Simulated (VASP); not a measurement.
Method: PBE GGA, VASP's PBE PAW potentials (set 64) (plane waves; VASP 6.6.1).

Input for VASP

### KPOINTS
```
Regular mesh
0
gamma
 9 9 9
```

### POSCAR
```
As
1
    1.8503750000     1.0683150000     3.6509950000
   -1.8503750000     1.0683150000     3.6509950000
    0.0000000000    -2.1366290000     3.6509950000
As
2
Direct
  0.2244300000   0.2244300000   0.2244300000
  0.7755700000   0.7755700000   0.7755700000
```

**KPOINTS_OPT**
```
k-points along high-symmetry lines
8
Line-mode
Reciprocal
  0.000000   0.000000   0.000000 ! GAMMA
  0.500000   0.500000   0.500000 ! T

  0.500000   0.500000   0.500000 ! T
  0.776253   0.223747   0.500000 ! H_2

  0.500000  -0.223747   0.223747 ! H_0
  0.500000   0.000000   0.000000 ! L

  0.500000   0.000000   0.000000 ! L
  0.000000   0.000000   0.000000 ! GAMMA

  0.000000   0.000000   0.000000 ! GAMMA
  0.361873  -0.361873   0.000000 ! S_0

  0.638127   0.000000   0.361873 ! S_2
  0.500000   0.000000   0.500000 ! F

  0.500000   0.000000   0.500000 ! F
  0.000000   0.000000   0.000000 ! GAMMA
```

### INCAR
```
ALGO=Normal
EDIFF=1E-6
ENCUT=300
GGA=PE
ISIF=2
ISMEAR=-1
LASPH=T
LCHARG=F
LMAXMIX=4
LREAL=F
LWAVE=F
NELM=100
PREC=Accurate
SIGMA=0.1
SYSTEM=As
```

POTCAR, in this order: As (PBE.64 set). Program: vasp_std.

The resulting files:

### OSZICAR
```
       N       E                     dE             d eps       ncg     rms          rms(c)
DAV:   1     0.195516942632E+02    0.19552E+02   -0.32019E+03  1554   0.594E+02
DAV:   2    -0.850272393381E+01   -0.28054E+02   -0.27130E+02  2414   0.103E+02
DAV:   3    -0.931742837915E+01   -0.81470E+00   -0.81252E+00  1785   0.202E+01
DAV:   4    -0.932089388673E+01   -0.34655E-02   -0.34649E-02  1862   0.142E+00
DAV:   5    -0.932090454734E+01   -0.10661E-04   -0.10660E-04  1755   0.679E-02    0.357E+00
DAV:   6    -0.930412245407E+01    0.16782E-01   -0.90820E-03  1675   0.679E-01    0.215E+00
DAV:   7    -0.929640512255E+01    0.77173E-02   -0.18404E-02  1609   0.101E+00    0.846E-02
DAV:   8    -0.929653532327E+01   -0.13020E-03   -0.58299E-04  1585   0.179E-01    0.352E-02
DAV:   9    -0.929658909421E+01   -0.53771E-04   -0.84124E-05  1817   0.700E-02    0.142E-02
DAV:  10    -0.929658990775E+01   -0.81354E-06   -0.55175E-06  1702   0.162E-02
   1 F= -.92965899E+01 E0= -.92927343E+01  d E =-.771118E-02
       N       E                     dE             ncg
```

### OUTCAR
```
------------------------ aborting loop because EDIFF is reached ----------------------------------------
  FORCE on cell =-STRESS in cart. coord.  units (eV):
  Direction    XX          YY          ZZ          XY          YZ          ZX
  --------------------------------------------------------------------------------------
  Total        1.7177292      1.7177297      1.0927301      0.0000000      0.0000001      0.0000000
  in kB       63.5541407     63.5541600     40.4298418      0.0000000      0.0000037      0.0000000
  external PRESSURE =      55.8460475 kB  Pullay stress =       0.0000000 kB
  volume of cell :       43.30
      direct lattice vectors                 reciprocal lattice vectors
     1.850375000  1.068315000  3.650995000     0.270215497  0.156008966  0.091299298
    -1.850375000  1.068315000  3.650995000    -0.270215497  0.156008966  0.091299298
     0.000000000 -2.136629000  3.650995000     0.000000000 -0.312017932  0.091299341
 POSITION                                       TOTAL-FORCE (eV/Angst)
 -----------------------------------------------------------------------------------
      0.00000      0.00000      2.45818         0.000000      0.000000      0.649199
      0.00000      0.00000      8.49481         0.000000     -0.000000     -0.649199
 -----------------------------------------------------------------------------------
    total drift:                                0.000000     -0.000000      0.000000
  FREE ENERGIE OF THE ION-ELECTRON SYSTEM (eV)
  ---------------------------------------------------
  free  energy   TOTEN  =        -9.2965899078 eV

  energy  without entropy=       -9.2888787293  energy(sigma->0) =       -9.29273432
```
(Selected blocks of OUTCAR.)

### OUTCAR
```
 val. band max:        5.4680983132   @ k =   0.3333   0.2222   0.2222

 cond. band min:       5.5838240826   @ k =   0.4444   0.1111   0.1111


 Fermi energy:         5.5632024312

 k-point     1 :       0.0000    0.0000    0.0000
  band No.  band energies     occupation
      1      -9.7324      2.00000
      2      -0.5455      2.00000
      3       2.6596      2.00000
      4       3.5328      2.00000
      5       3.5328      2.00000
      6       6.8978      0.00000
      7       8.2731      0.00000
      8       8.2731      0.00000
      9      12.6464      0.00000

 k-point     2 :       0.1111   -0.0000    0.0000
  band No.  band energies     occupation
      1      -9.5634      2.00000
      2      -1.0203      2.00000
      3       2.7316      2.00000
      4       3.2263      2.00000
      5       3.3636      2.00000
      6       7.3036      0.00000
      7       8.0264      0.00000
      8       8.2453      0.00000
      9      11.5336      0.00000

 k-point     3 :       0.2222    0.0000    0.0000
  band No.  band energies     occupation
      1      -9.0621      2.00000
      2      -2.2613      2.00000
      3       2.3613      2.00000
      4       2.9980      2.00000
      5       3.5960      2.00000
      6       6.7204      0.00002
      7       7.7768      0.00000
      8       7.9516      0.00000
      9      11.4430      0.00000

 k-point     4 :       0.3333    0.0000    0.0000
  band No.  band energies     occupation
      1      -8.2535      2.00000
      2      -3.8316      2.00000
      3       2.2002      2.00000
      4       2.6561      2.00000
      5       4.2037      2.00000
      6       5.8692      0.08954
      7       6.7658      0.00001
      8       7.4992      0.00000
      9      11.9521      0.00000

 k-point     5 :       0.4444    0.0000    0.0000
  band No.  band energies     occupation
      1      -7.2642      2.00000
      2      -5.2718      2.00000
      3       2.2367      2.00000
...
```

The cell is a scaled version of a computed database's rhombohedral As entry (R-3m). Neither cell nor atoms were relaxed, so the pressure and forces are not those of equilibrium arsenic. The printed band edges don't mark a gap: band 6 lies below the Fermi energy at k-point 5 and above it at k-point 4, so this is a metal.
